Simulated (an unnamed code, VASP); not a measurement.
# GaN (honeycomb GaN, 2 layers, AA' stacking): VASP beside the unnamed code

Aim: how closely do two programs agree when they are given the same cell, functional and k mesh? Of the first pair: The structure shown is the start of the unnamed-code relaxation below; VASP solves that cell, so the two are compared at the walk's first step.

Method: plane waves, with VASP 6.6.1 beside it; PBE with D3(BJ), in the unnamed code.

## (1) Set-up

The cell holds 4 atoms: 2 N and 2 Ga. Cell: a = 3.210 Å, b = 3.210 Å, c = 20.300 Å, α = 90.0°, β = 90.0°, γ = 120.0°. Vacuum lies along c.

## (2) the unnamed code: relaxation, PBE with D3(BJ)

The unnamed code runs on its default PAW (the set named soft_2) files.

The two programs are compared at the cell with which this relaxation starts, whose forces are those of its first step.

input.yaml

```yaml
crystal:
  lattice:
    - [3.21, 0.0, 0.0]
    - [-1.605, 2.7799415461, 0.0]
    - [0.0, 0.0, 20.3]
  atoms:
    - { symbol: "N", position: [0.6666666667, 0.3333333333, 0.4187192118] }
    - { symbol: Ga, position: [0.3333333333, 0.6666666667, 0.4187192118] }
    - { symbol: "N", position: [0.3333333333, 0.6666666667, 0.5812807882] }
    - { symbol: Ga, position: [0.6666666667, 0.3333333333, 0.5812807882] }
kpoints:
  mp_grid: { grid: [12, 12, 1] }
hamiltonian:
  xc: pbe
  dispersion: d3bj
scf:
  occupations: { method: fermi_dirac, width: 0.05 }
  convergence: { dr2_threshold: 1.0e-08 }
efield:
  axis: 3
  dipole_correction: true
  ramp_position: 0.97
  ramp_width: 0.04
relax:
  f_tol: 0.01
  cell: { fix: [c, alpha, beta] }
output:
  write_potential: true
  write_density: true
  volumetric_format: npy
```

On the command line:

```sh
dft run input.yaml --threads 4 --pin off --max-ram 8192MiB --backend cpu --events-out ev --progress --plain --runs-dir out
```

Numbers of over 12 decimals in the logs are rounded to 6 here.

Output:

```text
Warning: relax.cell: scf.convergence.dr2_threshold = 1e-8 eV is looser than the 4e-10 eV advised for a relaxation that steers and ends on the stress (1e-10 eV for each atom of the cell: 4). What an SCF threshold leaves in a stress goes as its square root, and in the free energy as the threshold itself, and one threshold admits the most on a small cell: [figures from the program's tests cut] Set scf.convergence.dr2_threshold to 4e-10 eV or tighter. The threshold is an SCF's pass mark: one that does not reach it within its budget of iterations ends unconverged, or closes short of it on a stop that the run arms, and scf.convergence.dr2_threshold's page says what that costs each kind of run
Engine: dft, aarch64-unknown-linux-gnu
Pseudopotentials: kind: paw
Pseudopotential: N, paw, valence charge 5, recommended cutoff 420 eV (normal), N.paw
Pseudopotential: Ga, paw, valence charge 13, recommended cutoff 420 eV (normal), Ga.paw
Functional definition: PBE
  parameter kappa = 0.804
  parameter beta = 0.066725
  exchange = pbe_x(kappa = kappa, mu = beta*pi^2/3)
  correlation = pbe_c(beta = beta)
Crystal: 4 atoms, lattice volume = 181.149 Å³
Basis set: ecut = 420 eV, 3583 PW (Γ), exchange–correlation on 48×48×288 points (8 copies of the dense FFT grid, shifted against one another)
Bands: 22, of which v1, the nominal top of the filled ones, is band 18 counted from 1 (17 counted from 0)
Symmetry: 6 space group operations
k-points: 19 of 144 (time reversal used)
Non-local potential: N, projectors of the file, l = 0: 2, l = 1: 2, l = 2: 1
Non-local potential: Ga, projectors of the file, l = 0: 2, l = 1: 2, l = 2: 3, l = 3: 1
PAW form: soft (Blöchl's): semilocal exchange-correlation on the pseudo side does not see the compensation charge
PAW one-centre angular grid: N, 110 points (default); XC on 64 Gauss nodes
PAW one-centre angular grid: Ga, 590 points (default); XC on 64 Gauss nodes
Initial density: superposition of atomic densities (neutral atoms: chi_scale 0, normalization atom), corrected by the library's trained network
Initial wavefunctions: pseudopotential atomic-orbital guess
Functional: x = pbe(κ = 0.804, μ = 0.219515), c = pbe(β = 0.066725)
SCF iter   1: F=—  HF=-8335.057257 eV  |F-HF|=—  |Δ(HF+E_count)|=         —  Δρ=2.13e-3  dr2=2.83e-2  ethr=1.77e-3  p=-0.000 e·Å  D=-1.77e-4 V/Å  ΔV_dip=0.00 eV  dr2_dipole=6.38e-8  V_vac-E_F(+/−)=3.83/3.83 eV  ⟨swp⟩=6.2  Hψ=1959  notcnv=0
efield: sawtooth ramp at fractional position 0.9700 (set: `efield.ramp_position`, or a place that a band, a saddle search or an elastic batch's reference lends), width 0.0400; the density the first Hamiltonian is built on has a dipole p = -0.000 e·Å; the dipole correction subtracts the counter field D = -1.77e-4 V/Å, which shifts the + side's vacuum level by +0.00 eV against the − side's; the planar-averaged density in the ramp window peaks in size at 2.9e-5 e/Å³
preconditioner: auto → none  [insulator: Δε(μ)=1.898 eV  Ē_g=15.019 eV  σ=0.050 eV  W_gap=1.00  n_scr=12 (ndim 8)  ℏωp=16.6 eV  f_vac=0.655  D(μ)=0.00/eV (n_scr^D=0)  ε∞_Penn≈2.2]
SCF iter   2: F=—  HF=-8335.054469 eV  |F-HF|=—  |Δ(HF+E_count)|=   2.79e-3  Δρ=1.72e-3  dr2=1.32e-2  ethr=7.85e-5  p=0.000 e·Å  D=1.64e-6 V/Å  ΔV_dip=-0.00 eV  dr2_dipole=2.13e-8  V_vac-E_F(+/−)=4.28/4.28 eV  ⟨swp⟩=2.7  Hψ=1015  notcnv=0
SCF iter   3: F=—  HF=-8335.051419 eV  |F-HF|=—  |Δ(HF+E_count)|=   3.05e-3  Δρ=5.25e-4  dr2=3.99e-4  ethr=3.68e-5  p=-0.000 e·Å  D=-6.28e-5 V/Å  ΔV_dip=0.00 eV  dr2_dipole=4.77e-9  V_vac-E_F(+/−)=4.16/4.16 eV  ⟨swp⟩=2.1  Hψ=616  notcnv=0
SCF iter   4: F=—  HF=-8335.051871 eV  |F-HF|=—  |Δ(HF+E_count)|=   4.52e-4  Δρ=1.68e-4  dr2=6.86e-5  ethr=1.11e-6  p=0.000 e·Å  D=5.28e-5 V/Å  ΔV_dip=-0.00 eV  dr2_dipole=3.41e-8  V_vac-E_F(+/−)=4.24/4.24 eV  ⟨swp⟩=2.4  Hψ=776  notcnv=0
SCF iter   5: F=—  HF=-8335.051848 eV  |F-HF|=—  |Δ(HF+E_count)|=   2.27e-5  Δρ=5.54e-5  dr2=4.05e-6  ethr=1.91e-7  p=-0.000 e·Å  D=-3.00e-5 V/Å  ΔV_dip=0.00 eV  dr2_dipole=5.86e-9  V_vac-E_F(+/−)=4.25/4.25 eV  ⟨swp⟩=3.0  Hψ=760  notcnv=0
SCF iter   6: F=—  HF=-8335.051853 eV  |F-HF|=—  |Δ(HF+E_count)|=   4.47e-6  Δρ=1.33e-5  dr2=6.21e-7  ethr=1.12e-8  p=0.000 e·Å  D=6.45e-5 V/Å  ΔV_dip=-0.00 eV  dr2_dipole=4.63e-8  V_vac-E_F(+/−)=4.25/4.25 eV  ⟨swp⟩=2.8  Hψ=766  notcnv=0
SCF iter   7: F=—  HF=-8335.051853 eV  |F-HF|=—  |Δ(HF+E_count)|=   4.92e-7  Δρ=8.82e-6  dr2=3.67e-7  ethr=1.72e-9  p=-0.000 e·Å  D=-9.95e-5 V/Å  ΔV_dip=0.00 eV  dr2_dipole=8.58e-8  V_vac-E_F(+/−)=4.25/4.25 eV  ⟨swp⟩=3.1  Hψ=835  notcnv=0
[...]
SCF 8 converged in 8 iterations: F = -8335.257612 eV  dr2 = 6.31e-10
relax step   8: F+E_penalty+E_count = -8335.25761193 eV  Δ(F+E_penalty+E_count) = -7.780e-4 eV  max|allowed force component| = 9.386e-3 eV/Å  Δτ_max = 0.0104 Å  P = -0.010 GPa  Ω = 187.532 Å³  energy of the carried Pulay correction = -4.682e-3 eV  fix = [c, alpha, beta]  reactions: c -0.024 GPa  (8 SCF iters, accepted)
Initial wavefunctions: pseudopotential atomic-orbital guess (no wavefunctions were taken with the density)
iter 1 solved again at ethr=6.77e-8 eV; its pass at ethr=3.10e-3 eV (dr2=2.44e-5 eV) is discarded
SCF iter   1: F=—  HF=-8335.256821 eV  |F-HF|=—  |Δ(HF+E_count)|=         —  Δρ=2.84e-4  dr2=6.87e-6  ethr=6.77e-8  p=-0.000 e·Å  D=-3.44e-7 V/Å  ΔV_dip=0.00 eV  dr2_dipole=4.52e-11  V_vac-E_F(+/−)=4.25/4.25 eV  ⟨swp⟩=4.4  Hψ=3627  notcnv=0
efield: sawtooth ramp at fractional position 0.9700 (set: `efield.ramp_position`, or a place that a band, a saddle search or an elastic batch's reference lends), width 0.0400; the density the first Hamiltonian is built on has a dipole p = -0.000 e·Å; the dipole correction subtracts the counter field D = -3.44e-7 V/Å, which shifts the + side's vacuum level by +0.00 eV against the − side's; the planar-averaged density in the ramp window peaks in size at 6.3e-6 e/Å³
preconditioner: auto → none  [insulator: Δε(μ)=2.051 eV  Ē_g=15.494 eV  σ=0.050 eV  W_gap=1.00  n_scr=12 (ndim 8)  ℏωp=16.3 eV  f_vac=0.703  D(μ)=0.00/eV (n_scr^D=0)  ε∞_Penn≈2.1]
SCF iter   2: F=—  HF=-8335.260742 eV  |F-HF|=—  |Δ(HF+E_count)|=   3.92e-3  Δρ=1.42e-4  dr2=2.19e-6  ethr=1.91e-8  p=0.000 e·Å  D=4.33e-6 V/Å  ΔV_dip=-0.00 eV  dr2_dipole=1.75e-10  V_vac-E_F(+/−)=4.25/4.25 eV  ⟨swp⟩=3.4  Hψ=911  notcnv=0
SCF iter   3: F=—  HF=-8335.262541 eV  |F-HF|=—  |Δ(HF+E_count)|=   1.80e-3  Δρ=5.15e-5  dr2=6.00e-7  ethr=6.08e-9  p=-0.000 e·Å  D=-7.95e-6 V/Å  ΔV_dip=0.00 eV  dr2_dipole=1.34e-9  V_vac-E_F(+/−)=4.24/4.24 eV  ⟨swp⟩=3.1  Hψ=843  notcnv=0
SCF iter   4: F=—  HF=-8335.262965 eV  |F-HF|=—  |Δ(HF+E_count)|=   4.24e-4  Δρ=1.03e-5  dr2=5.46e-8  ethr=1.67e-9  p=0.000 e·Å  D=1.97e-5 V/Å  ΔV_dip=-0.00 eV  dr2_dipole=5.67e-9  V_vac-E_F(+/−)=4.24/4.24 eV  ⟨swp⟩=2.6  Hψ=807  notcnv=0
SCF iter   5: F=—  HF=-8335.262997 eV  |F-HF|=—  |Δ(HF+E_count)|=   3.20e-5  Δρ=5.10e-6  dr2=1.54e-7  ethr=1.52e-10  p=-0.000 e·Å  D=-4.34e-5 V/Å  ΔV_dip=0.00 eV  dr2_dipole=3.32e-8  V_vac-E_F(+/−)=4.24/4.24 eV  ⟨swp⟩=3.7  Hψ=884  notcnv=0
SCF iter   6: F=-8335.262999 eV  HF=-8335.262999 eV  |F-HF|=4.65e-7  |Δ(HF+E_count)|=   1.81e-6  Δρ=8.70e-7  dr2=1.03e-9  ethr=2.78e-11  p=0.000 e·Å  D=3.50e-6 V/Å  ΔV_dip=-0.00 eV  dr2_dipole=9.57e-11  V_vac-E_F(+/−)=4.24/4.24 eV  ⟨swp⟩=9.9  Hψ=3540  notcnv=0
SCF 9 converged in 6 iterations: F = -8335.262999 eV  dr2 = 1.03e-9
relax step   9: F+E_penalty+E_count = -8335.26299929 eV  Δ(F+E_penalty+E_count) = -5.387e-3 eV  max|allowed force component| = 9.308e-3 eV/Å  Δτ_max = 0.0000 Å  P = +0.030 GPa  Ω = 187.532 Å³  fix = [c, alpha, beta]  reactions: c +0.008 GPa  stress off target by 4.13e-2 GPa on what of the cell is left free  SCF on the basis re-selected at this cell (its energy is not comparable with the rows above)  (6 SCF iters)
basis re-selected at this cell: Δ(F+E_penalty+E_count) = -5.387e-3 eV, ΔP = +0.040 GPa vs the last step (what re-selecting the basis moved, of the pressure what is left beyond the Pulay correction that the steps carried, after the strain that the cell walked since its last selection, with what the two solves' SCF thresholds leave and, on support functions, any second-order correction that the steps lacked; it is no m [...]
WARN: The output density's exchange-correlation potential varies sharply where the density is thin. Do not read a vacuum level from v_tot or v_xc, or from such a field of the output density. On a cell that repeats whose density bears no net charge and no dipole along the vacuum's axis use v_es (v_loc + v_h of the components); under efield.dipole_correction with no amplitude use v_es + v_field, which holds any externa [...]
SCF converged after 6 iterations
Free energy (F): -8335.262999 eV
Harris-Foulkes:  -8335.262999 eV  (|F-HF|=4.65e-7)
Internal energy: -8335.262999 eV  (E = F + TS)
E sigma→0 (E₀):  -8335.262999 eV
Fermi energy:    -0.615787 eV
Dipole field:    D = -0.000010 V/Å  (p = -0.000010 e·Å, saw-weighted, corrected)
Work function:   Φ+ = 4.2432 eV   Φ− = 4.2430 eV
Levels:          The Fermi level and band energies are counted from a zero that moves with the ramp; work functions are not
--- Per-component energies (eV) ---
  E_band       = -417.066953
  E_kinetic    = 491.457182
  E_local      = -30654.229811  (includes V_loc(G=0)·N_el)
  E_nonlocal   = 947.963658
  E_hartree    = 14968.512256
  E_xc         = -256.266697
  E_vxc        = -266.302400  (∫ρ·V_xc dr)
  E_paw        = -4239.626560  (= ΣΔE_a)
  E_vpaw       = -872.981600  (= ΣTr[D̂ρ^β])
  E_aug_tail   = -0.000012  (compensation charges beyond the density's cutoff)
  E_efield     = 0.000000  (sawtooth field / dipole correction)
  E_vefield    = 0.000074  (∫n·V_field dr)
  E_ewald      = 10407.535738
  E_disp       = -0.608752  (pairwise vdW)
  E_smearing   = -0.000000  (= −TS)
  E_closure    = 0.000000  (closes the sum)
  Σ components = -8335.262999   (vs F -8335.262999, Δ=0.00e0)
--- Forces (eV/Å), atoms counted from 1 ---
  atom   1  N     -0.00000000    -0.00000000     0.00334272
  atom   2  Ga     0.00000000     0.00000000    -0.00930498
  atom   3  N      0.00000000     0.00000000    -0.00332373
  atom   4  Ga    -0.00000000    -0.00000000     0.00929736
  max |Σ_I F_I| component: 1.14e-5 eV/Å
--- Stress (GPa, compression-positive) ---
        0.041266       0.000000      -0.000000
        0.000000       0.041266      -0.000000
       -0.000000      -0.000000       0.007899
  P = ⅓ Tr σ = 0.0301 GPa (0.301 kbar)
--- Band table (eV; the first three rows and the last of 19) ---
  k-point 0: bands = [... 14 lower, -2.6369, -2.6369, -2.0558, -2.0558, 0.3328, 1.9274, 3.0854, 3.3359]
  k-point 1: bands = [... 14 lower, -2.7918, -2.6444, -2.3385, -2.1666, 0.8312, 2.1978, 3.2512, 3.4779]
  k-point 2: bands = [... 14 lower, -3.7184, -3.1812, -2.4625, -2.1047, 1.6946, 2.6169, 3.7276, 3.8953]
  k-point 18: bands = [... 14 lower, -6.7534, -5.3961, -2.4060, -2.4060, 4.3290, 4.3290, 6.0463, 6.1669]
--- Relaxed structure (8 steps of the walk, 6 accepted, 1 SCFs on fresh bases) ---
  F+E_penalty+E_count = -8335.26299929 eV   max|allowed force component| = 9.308e-3 eV/Å   (the final SCF, on the basis selected at the relaxed cell)
  cell:  # Å, volume = 187.5322 Å³
    - [3.266063, 0, 0]
    - [-1.633032, 2.82849362546, 0]
    - [0, 0, 20.3]
  atoms:
    - { symbol: N, position: [0.666667, 0.333333, 0.439694] }
    - { symbol: Ga, position: [0.333333, 0.666667, 0.443280] }
    - { symbol: N, position: [0.333333, 0.666667, 0.560306] }
    - { symbol: Ga, position: [0.666667, 0.333333, 0.556720] }
```

It took 19 s on 4 threads of Arm Neoverse V1, shared host; peak memory 0.48 GiB.

Reading the cycles: dr2 is the Hartree energy of the density residual (eV), the measure of convergence; HF is the Harris–Foulkes estimate of the energy, which meets the free energy F at convergence.

## (3) VASP: single point, PBE with D3(BJ), start cell, pair 1

The same cell, functional, mesh and smearing now go to VASP, with its own data sets.

Lines of VASP's logs that name or quote its potential files are left out.

INCAR

```
SYSTEM = GaN
PREC = Accurate
ENCUT = 520
EDIFF = 1E-06
NELM = 120
ISMEAR = -1
SIGMA = 0.05
LREAL = .FALSE.
ALGO = Normal
GGA = PE
IVDW = 12
NBANDS = 24
LORBIT = 11
LWAVE = .FALSE.
LCHARG = .FALSE.
ISIF = 2
LDIPOL = .TRUE.
IDIPOL = 3
DIPOL = 0.5 0.5 0.5
LVHAR = .TRUE.
LASPH = .TRUE.
GGA_COMPAT = .FALSE.
EFERMI = MIDGAP
NELMDL = -8
KPAR = 2
```

POSCAR

```
GaN
1.0
    3.2100000000      0.0000000000      0.0000000000
   -1.6050000000      2.7799420000      0.0000000000
    0.0000000000      0.0000000000     20.3000000000
N Ga
2 2
Direct
    0.6666666067      0.3333332134      0.4187192118
    0.3333332134      0.6666664269      0.5812807882
    0.3333332134      0.6666664269      0.4187192118
    0.6666666067      0.3333332134      0.5812807882
```

KPOINTS

```
Automatic mesh
0
Gamma
12 12 1
0 0 0
```

Potentials, in the order of the species: N and Ga_d (PBE family, release 64).

On the command line:

```sh
mpirun -np 2 vasp_std
```

Output:

```text
[banner, memory and clock lines left out]
running    2 mpi-ranks, on    1 nodes
 distrk:  each k-point on    1 cores,    2 groups
 distr:  one band on    1 cores,    1 groups

 POSCAR found type information on POSCAR N Ga
 POSCAR found :  2 types and       4 ions
 LDA part: xc-table for (Slater+PW92), standard interpolation
 POSCAR, INCAR and KPOINTS ok, starting setup
 FFT: planning ... GRIDC
 FFT: planning ... GRID_SOFT
 FFT: planning ... GRID
 WAVECAR not read
 entering main loop
       N       E                     dE             d eps       ncg     rms          rms(c)
DAV:   1     0.306780153947E+03    0.30678E+03   -0.17491E+04   936   0.165E+03
DAV:   2     0.241206049236E+02   -0.28266E+03   -0.27079E+03  1136   0.405E+02
DAV:   3    -0.256247897359E+02   -0.49745E+02   -0.48842E+02  1120   0.149E+02
DAV:   4    -0.283948910943E+02   -0.27701E+01   -0.27628E+01  1344   0.395E+01
DAV:   5    -0.284365656537E+02   -0.41675E-01   -0.41653E-01  1120   0.448E+00
DAV:   6    -0.284378597168E+02   -0.12941E-02   -0.12940E-02  1424   0.821E-01
DAV:   7    -0.284378710494E+02   -0.11333E-04   -0.11332E-04  1216   0.723E-02
DAV:   8    -0.284378714898E+02   -0.44042E-06   -0.44041E-06  1112   0.136E-02    0.123E+01
DAV:   9    -0.228666994548E+02    0.55712E+01   -0.21133E+01  1736   0.609E+01    0.336E+00
DAV:  10    -0.231065802605E+02   -0.23988E+00   -0.32491E+00  1184   0.122E+01    0.324E+00
DAV:  11    -0.230442199594E+02    0.62360E-01   -0.31691E-01  1536   0.698E+00    0.126E+00
DAV:  12    -0.230075682030E+02    0.36652E-01   -0.10499E-01  1280   0.365E+00    0.460E-01
DAV:  13    -0.230087379113E+02   -0.11697E-02   -0.11686E-02  1144   0.150E+00    0.257E-01
DAV:  14    -0.230043037113E+02    0.44342E-02   -0.14292E-02  1224   0.125E+00    0.237E-01
[...]
DAV:  18    -0.230061256636E+02   -0.29133E-03   -0.31903E-04  1336   0.206E-01    0.278E-02
DAV:  19    -0.230062177708E+02   -0.92107E-04   -0.66479E-05  1104   0.809E-02    0.313E-02
DAV:  20    -0.230062937448E+02   -0.75974E-04   -0.17561E-05  1136   0.323E-02    0.701E-03
DAV:  21    -0.230063685941E+02   -0.74849E-04   -0.21370E-05  1256   0.328E-02    0.102E-02
DAV:  22    -0.230064147615E+02   -0.46167E-04   -0.71507E-06  1128   0.255E-02    0.797E-03
DAV:  23    -0.230064282812E+02   -0.13520E-04   -0.79523E-07   904   0.643E-03    0.305E-03
DAV:  24    -0.230064354799E+02   -0.71987E-05   -0.15190E-06   848   0.171E-02    0.388E-03
DAV:  25    -0.230064364778E+02   -0.99784E-06   -0.36426E-07   880   0.838E-03
   1 F= -.23548131E+02 E0= -.23548131E+02  d E =-.416508E-09
```

From OUTCAR (step 3):

```text
ion  position               nearest neighbor table
   1  0.667  0.333  0.419-   3 1.85   3 1.85   3 1.85
   2  0.333  0.667  0.581-   4 1.85   4 1.85   4 1.85
   3  0.333  0.667  0.419-   1 1.85   1 1.85   1 1.85
   4  0.667  0.333  0.581-   2 1.85   2 1.85   2 1.85

  LATTYP: Found a hexagonal cell.
 ALAT       =     3.2100000000
 C/A-ratio  =     6.3239875389

 Subroutine GETGRP returns: Found 12 space group operations
 (whereof 12 operations were pure point group operations)

The static configuration has the point symmetry D_3d.

 Found     19 irreducible k-points:

   k-points           NKPTS =     19   k-points in BZ     NKDIM =     19   number of bands    NBANDS=     24

   dimension x,y,z NGX =    24 NGY =   24 NGZ =  160
   dimension x,y,z NGXF=    48 NGYF=   48 NGZF=  320

   ENCUT  =  520.0 eV  38.22 Ry    6.18 a.u.   5.97  5.97 37.74*2*pi/ulx,y,z

   NELECT =      36.0000    total number of electrons

 k-points in reciprocal lattice and weights: Automatic mesh
   0.00000000  0.00000000  0.00000000       0.007
   0.08333333  0.00000000  0.00000000       0.042
   0.16666667  0.00000000  0.00000000       0.042
   0.25000000  0.00000000  0.00000000       0.042
   0.33333333  0.00000000  0.00000000       0.042
   0.41666667  0.00000000  0.00000000       0.042
   0.50000000  0.00000000  0.00000000       0.021
   0.08333333  0.08333333  0.00000000       0.042
   0.16666667  0.08333333  0.00000000       0.083
[...]
0.33333333  0.25000000  0.00000000       0.083
   0.33333333  0.33333333  0.00000000       0.014

 dipolmoment           0.000000      0.000000      0.000000 electrons x Angstroem

 average (electrostatic) potential at core
       1 -69.7582       2 -69.7582       3 -71.4503       4 -71.4503

 E-fermi :  -1.6795

 k-point     1 :       0.0000    0.0000    0.0000
  band No.  band energies     occupation
    ...
     14      -4.5523      2.00000
     15      -3.0552      2.00000
     16      -3.0552      2.00000
     17      -2.9843      2.00000
     18      -2.9843      2.00000
     19      -0.7617      0.00000
     20       0.3305      0.00000
     21       2.2258      0.00000
     22       2.3342      0.00000
     23       3.0635      0.00000
    ...

 k-point     2 :       0.0833    0.0000    0.0000
  band No.  band energies     occupation
    ...
     14      -4.4844      2.00000
     15      -3.6269      2.00000
     16      -3.5952      2.00000
     17      -3.2009      2.00000
     18      -3.1223      2.00000
     19      -0.2690      0.00000
     20       0.7338      0.00000
     21       2.3608      0.00000
     22       2.5112      0.00000
     23       3.1774      0.00000
    ...

 k-point     3 :       0.1667    0.0000    0.0000
  band No.  band energies     occupation
    ...
     14      -4.9606      2.00000
     15      -4.8134      2.00000
     16      -4.0686      2.00000
     17      -3.5747      2.00000
     18      -3.4800      2.00000
     19       0.5574      0.00000
     20       1.4190      0.00000
     21       2.7113      0.00000
     22       3.0035      0.00000
     23       3.4706      0.00000
    ...

 Edisp (eV)   -0.54170

  Total       0.00447     0.00447    -0.75464     0.00000     0.00000    -0.00000
  in kB       0.03952     0.03952    -6.67445     0.00000     0.00000    -0.00000
  external pressure =       -2.20 kB  Pullay stress =        0.00 kB

  energy-cutoff  :      520.00
  volume of cell :      181.15
      direct lattice vectors                 reciprocal lattice vectors
     3.210000000  0.000000000  0.000000000     0.311526480  0.179859868  0.000000000
    -1.605000000  2.779942000  0.000000000     0.000000000  0.359719735  0.000000000
     0.000000000  0.000000000 20.300000000     0.000000000  0.000000000  0.049261084

 POSITION                                       TOTAL-FORCE (eV/Angst)
 -----------------------------------------------------------------------------------
      1.60500      0.92665      8.50000         0.000000     -0.000000      0.004651
     -0.00000      1.85329     11.80000        -0.000000      0.000000     -0.004651
     -0.00000      1.85329      8.50000        -0.000000     -0.000000      0.214060
      1.60500      0.92665     11.80000        -0.000000      0.000000     -0.214060
 -----------------------------------------------------------------------------------
    total drift:                                0.000000      0.000633      0.000000

  FREE ENERGIE OF THE ION-ELECTRON SYSTEM (eV)
  ---------------------------------------------------
  free  energy   TOTEN  =       -23.5481314859 eV

  energy  without entropy=      -23.5481314855  energy(sigma->0) =      -23.54813149

 vacuum level on the upper side and lower side of the slab         2.582         2.582

 total charge
# of ion       s       p       d       tot
------------------------------------------
    1        1.221   2.513   0.000   3.734
    2        1.221   2.513   0.000   3.734
    3        0.832   0.894  10.160  11.886
    4        0.832   0.894  10.160  11.886
--------------------------------------------------
tot          4.105   6.814  20.321  31.240

[... 3 further parts left out ...]
```

(Continued in part 2 of 2.)

[Lines on the potential files, build, host, timing and source positions are cut from VASP's logs without a mark.]

[Logs are printed without paths, hosts, clocks, repeated set-up lines and the standing remarks that a program may print on its own settings, such as how far it seeks lower states.]

[Hosts, paths, dates, database ids (printed as entryN), source tags and the programs' standing remarks are cut or masked in the printed files.]

[VASP runs that did not converge can be left out without a line of their own.]
